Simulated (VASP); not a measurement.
Method: PBE GGA, VASP's PBE PAW potentials (set 64) (plane waves; VASP 6.6.1).

A VASP calculation is set up with these files.

**INCAR**
```
SYSTEM = AlB2
PREC = Accurate; ENCUT = 400; LREAL = F
LASPH = T
EDIFF = 1E-8; NELM = 100; ALGO = Normal
ISMEAR = -1; SIGMA = 0.05
GGA = PE
IBRION = 8; NSW = 1; ISIF = 2
LWAVE = F; LCHARG = F
LEPSILON = F
```

**POSCAR**
```
AlB2
1
    2.9893060000     0.0000000000     0.0000000000
   -1.4946530000     2.5888150000     0.0000000000
    0.0000000000     0.0000000000     3.2602560000
Al B
1 2
Direct
  0.0000000000   0.0000000000   0.0000000000
  0.6666670000   0.3333330000   0.5000000000
  0.3333330000   0.6666670000   0.5000000000
```

KPOINTS:
```
K-points
0
G
  17 17 13
0 0 0
```

POTCAR, in this order: Al B (PBE.64 set). Program: vasp_std.

The resulting files:

OSZICAR:
```
       N       E                     dE             d eps       ncg     rms          rms(c)
DAV:   1    -0.523859830341E+00   -0.52386E+00   -0.33911E+03  4200   0.692E+02
DAV:   2    -0.186991185594E+02   -0.18175E+02   -0.17026E+02  5456   0.102E+02
DAV:   3    -0.188665133660E+02   -0.16739E+00   -0.16560E+00  4888   0.117E+01
DAV:   4    -0.188670359786E+02   -0.52261E-03   -0.52225E-03  5768   0.471E-01
DAV:   5    -0.188670362677E+02   -0.28912E-06   -0.28954E-06  5160   0.904E-03    0.559E+00
DAV:   6    -0.174794524796E+02    0.13876E+01   -0.30393E+00  4272   0.103E+01    0.260E+00
DAV:   7    -0.172814678548E+02    0.19798E+00   -0.96521E-01  4976   0.580E+00    0.907E-01
DAV:   8    -0.172788161632E+02    0.26517E-02   -0.12779E-02  4184   0.124E+00    0.174E-01
DAV:   9    -0.172787138375E+02    0.10233E-03   -0.88806E-04  5608   0.194E-01    0.668E-02
DAV:  10    -0.172787120205E+02    0.18170E-05   -0.31187E-05  4688   0.438E-02    0.184E-02
DAV:  11    -0.172787126000E+02   -0.57949E-06   -0.11637E-06  5296   0.112E-02    0.515E-03
DAV:  12    -0.172787125847E+02    0.15306E-07   -0.15433E-08  4912   0.123E-03    0.148E-03
DAV:  13    -0.172787125953E+02   -0.10579E-07   -0.39674E-09  3472   0.539E-04    0.124E-04
DAV:  14    -0.172787125953E+02    0.37517E-11   -0.39555E-10  2856   0.164E-04
   1 F= -.17278713E+02 E0= -.17276983E+02  d E =-.345869E-02
 Linear response reoptimize wavefunctions
DAV:   1    -0.172787125950E+02    0.28132E-09   -0.22087E-11  3472   0.429E-05
DAV:   2    -0.172787125950E+02   -0.11369E-12   -0.10511E-12  2504   0.102E-05
 Linear response DOF=           4
 Linear response progress:
  Degree of freedom:   1/  4
       N       E                     dE             d eps       ncg     rms          rms(c)
RMM:   1    -0.511183041769E-02   -0.51118E-02    0.22583E-04 18650   0.672E-01
RMM:   2    -0.471560570653E-02    0.39622E-03   -0.17835E-04 14411   0.123E-01    0.435E-02
RMM:   3    -0.469914428740E-02    0.16461E-04   -0.36843E-05 14679   0.446E-02    0.235E-02
RMM:   4    -0.472674092809E-02   -0.27597E-04   -0.32720E-05 14579   0.400E-02    0.442E-03
RMM:   5    -0.471883473043E-02    0.79062E-05   -0.69962E-07 15395   0.633E-03    0.412E-04
RMM:   6    -0.471810422427E-02    0.73051E-06   -0.29530E-07 15521   0.832E-04    0.154E-04
RMM:   7    -0.471819180136E-02   -0.87577E-07   -0.30037E-09 15657   0.216E-04    0.296E-05
RMM:   8    -0.471825990870E-02   -0.68107E-07   -0.10154E-08 16116   0.604E-05    0.171E-05
RMM:   9    -0.471827269776E-02   -0.12789E-07    0.93699E-10 16385   0.227E-05    0.679E-07
RMM:  10    -0.471827187747E-02    0.82029E-09   -0.11759E-09 16992   0.126E-05    0.106E-06
 Linear response progress:
  Degree of freedom:   2/  4
       N       E                     dE             d eps       ncg     rms          rms(c)
RMM:   1    -0.791103992732E-02   -0.79110E-02    0.44541E-02  7268   0.111E+00
RMM:   2    -0.774980949294E-02    0.16123E-03   -0.22782E-04  5900   0.139E-01    0.642E-02
RMM:   3    -0.765983162758E-02    0.89978E-04   -0.18967E-04  5821   0.858E-02    0.310E-02
RMM:   4    -0.769642531578E-02   -0.36594E-04   -0.93366E-05  5929   0.595E-02    0.723E-03
RMM:   5    -0.768594646026E-02    0.10479E-04   -0.10651E-06  6028   0.109E-02    0.422E-04
RMM:   6    -0.768661754995E-02   -0.67109E-06   -0.31460E-08  6100   0.113E-03    0.236E-04
RMM:   7    -0.768651633830E-02    0.10121E-06   -0.26867E-09  6130   0.303E-04    0.542E-05
RMM:   8    -0.768672630824E-02   -0.20997E-06   -0.10678E-09  6292   0.122E-04    0.215E-05
RMM:   9    -0.768672781179E-02   -0.15036E-08   -0.13325E-09  6355   0.281E-05    0.102E-06
 Linear response progress:
  Degree of freedom:   3/  4
       N       E                     dE             d eps       ncg     rms          rms(c)
RMM:   1    -0.494668150428E-01   -0.49467E-01    0.16579E-03 36554   0.159E+00
RMM:   2    -0.455423455591E-01    0.39245E-02   -0.99054E-04 25902   0.272E-01    0.161E-01
RMM:   3    -0.454198477200E-01    0.12250E-03   -0.58338E-04 25218   0.176E-01    0.799E-02
RMM:   4    -0.460106594424E-01   -0.59081E-03   -0.51148E-04 25608   0.159E-01    0.938E-03
RMM:   5    -0.459944085506E-01    0.16251E-04   -0.71469E-06 28234   0.148E-02    0.107E-03
RMM:   6    -0.460034585824E-01   -0.90500E-05   -0.27006E-06 28208   0.275E-03    0.388E-04
RMM:   7    -0.460010094563E-01    0.24491E-05   -0.56947E-07 29024   0.847E-04    0.835E-05
RMM:   8    -0.460017331054E-01   -0.72365E-06   -0.24909E-07 28865   0.265E-04    0.345E-05
RMM:   9    -0.460014883546E-01    0.24475E-06   -0.13664E-07 29820   0.113E-04    0.462E-06
RMM:  10    -0.460015483401E-01   -0.59985E-07   -0.60250E-08 35270   0.543E-05    0.286E-06
RMM:  11    -0.460015305111E-01    0.17829E-07   -0.21964E-08 38367   0.407E-05    0.634E-07
RMM:  12    -0.460015263423E-01    0.41688E-08   -0.13508E-08 37718   0.374E-05    0.155E-07
 Linear response progress:
  Degree of freedom:   4/  4
       N       E                     dE             d eps       ncg     rms          rms(c)
RMM:   1    -0.438408379266E-01   -0.43841E-01    0.62607E-02 12383   0.154E+00
RMM:   2    -0.444771681250E-01   -0.63633E-03   -0.53112E-04  9488   0.184E-01    0.122E-01
RMM:   3    -0.443809672093E-01    0.96201E-04   -0.54691E-04  9169   0.158E-01    0.580E-02
RMM:   4    -0.447932338704E-01   -0.41227E-03   -0.38098E-04  9653   0.124E-01    0.102E-02
RMM:   5    -0.447980814814E-01   -0.48476E-05   -0.85060E-06 10092   0.207E-02    0.197E-03
RMM:   6    -0.448113672855E-01   -0.13286E-04   -0.34587E-07 10364   0.444E-03    0.998E-04
RMM:   7    -0.448044532565E-01    0.69140E-05   -0.61490E-07  9925   0.154E-03    0.496E-05
RMM:   8    -0.448050221458E-01   -0.56889E-06   -0.79416E-08 10623   0.222E-04    0.285E-05
RMM:   9    -0.448050678594E-01   -0.45714E-07   -0.43596E-08 10658   0.755E-05    0.456E-06
RMM:  10    -0.448050655073E-01    0.23521E-08   -0.16217E-08 10861   0.393E-05    0.234E-06
 Linear response finished
```

### OUTCAR
```
------------------------ aborting loop because EDIFF is reached ----------------------------------------

   1 f  =   29.617243 THz   186.090628 2PiTHz  987.924899 cm-1   122.487021 meV
             X         Y         Z           dx          dy          dz
      0.000000  0.000000  0.000000     0.000000    0.000000    0.000000
      1.494654  0.862937  1.630128    -0.000000   -0.707107    0.000000
     -0.000001  1.725878  1.630128     0.000000    0.707107   -0.000000

   2 f  =   29.617243 THz   186.090624 2PiTHz  987.924874 cm-1   122.487018 meV
             X         Y         Z           dx          dy          dz
      0.000000  0.000000  0.000000    -0.000000   -0.000000   -0.000000
      1.494654  0.862937  1.630128     0.707107   -0.000000   -0.000000
     -0.000001  1.725878  1.630128    -0.707107    0.000000   -0.000000

   3 f  =   14.953725 THz    93.957027 2PiTHz  498.802587 cm-1    61.843611 meV
             X         Y         Z           dx          dy          dz
      0.000000  0.000000  0.000000     0.000000    0.000000    0.000000
      1.494654  0.862937  1.630128    -0.000000   -0.000000   -0.707107
     -0.000001  1.725878  1.630128    -0.000000   -0.000000    0.707107

   4 f  =   12.992078 THz    81.631634 2PiTHz  433.369075 cm-1    53.730893 meV
             X         Y         Z           dx          dy          dz
      0.000000  0.000000  0.000000     0.000000    0.000000    0.666993
      1.494654  0.862937  1.630128    -0.000000   -0.000000   -0.526840
     -0.000001  1.725878  1.630128    -0.000000   -0.000000   -0.526840

   5 f  =    9.026614 THz    56.715886 2PiTHz  301.095420 cm-1    37.331057 meV
             X         Y         Z           dx          dy          dz
      0.000000  0.000000  0.000000     0.000000    0.666825   -0.000000
      1.494654  0.862937  1.630128    -0.000000   -0.526946    0.000000
     -0.000001  1.725878  1.630128    -0.000000   -0.526946    0.000000

   6 f  =    9.026613 THz    56.715885 2PiTHz  301.095412 cm-1    37.331057 meV
             X         Y         Z           dx          dy          dz
      0.000000  0.000000  0.000000     0.666825   -0.000000   -0.000000
      1.494654  0.862937  1.630128    -0.526946    0.000000    0.000000
     -0.000001  1.725878  1.630128    -0.526946    0.000000    0.000000

   7 f/i=    0.000128 THz     0.000806 2PiTHz    0.004277 cm-1     0.000530 meV
             X         Y         Z           dx          dy          dz
      0.000000  0.000000  0.000000     0.000000    0.000000   -0.745064
      1.494654  0.862937  1.630128     0.000000    0.000000   -0.471635
     -0.000001  1.725878  1.630128     0.000000    0.000000   -0.471635

   8 f/i=    0.001940 THz     0.012189 2PiTHz    0.064710 cm-1     0.008023 meV
             X         Y         Z           dx          dy          dz
      0.000000  0.000000  0.000000     0.570162    0.479853    0.000000
      1.494654  0.862937  1.630128     0.360757    0.303616    0.000000
     -0.000001  1.725878  1.630128     0.360757    0.303616    0.000000

   9 f/i=    0.001940 THz     0.012189 2PiTHz    0.064710 cm-1     0.008023 meV
             X         Y         Z           dx          dy          dz
      0.000000  0.000000  0.000000     0.479853   -0.570162   -0.000000
      1.494654  0.862937  1.630128     0.303616   -0.360757   -0.000000
     -0.000001  1.725878  1.630128     0.303616   -0.360757   -0.000000

 ELASTIC MODULI CONTR FROM IONIC RELAXATION (kBar)
 Direction    XX          YY          ZZ          XY          YZ          ZX
 --------------------------------------------------------------------------------
 XX         -44.7536     44.7536     -0.0000      0.0000      0.0000      0.0000
 YY          44.7536    -44.7536      0.0000     -0.0000     -0.0000      0.0000
 ZZ          -0.0000      0.0000     -0.0000      0.0000      0.0000      0.0000
 XY           0.0000     -0.0000      0.0000    -44.7536      0.0000      0.0000
 YZ           0.0000     -0.0000      0.0000      0.0000     -0.0000      0.0000
 ZX           0.0000      0.0000      0.0000      0.0000      0.0000      0.0000
 --------------------------------------------------------------------------------
```
(Selected blocks of OUTCAR.)

At this cut-off the stress carries a Pulay error, which pulls relaxed volumes low.

The structure comes from a computed database's AlB2 entry; how it stands against other phases isn't given here. The cell was not relaxed at this level. The run is one of a series of settings (EDIFF = 1E-8, IBRION = 8, LEPSILON = .FALSE., NSW = 1 against the base run), some of them coarse on purpose. The electron count is odd and the run is not spin-polarised, which forces a metal.
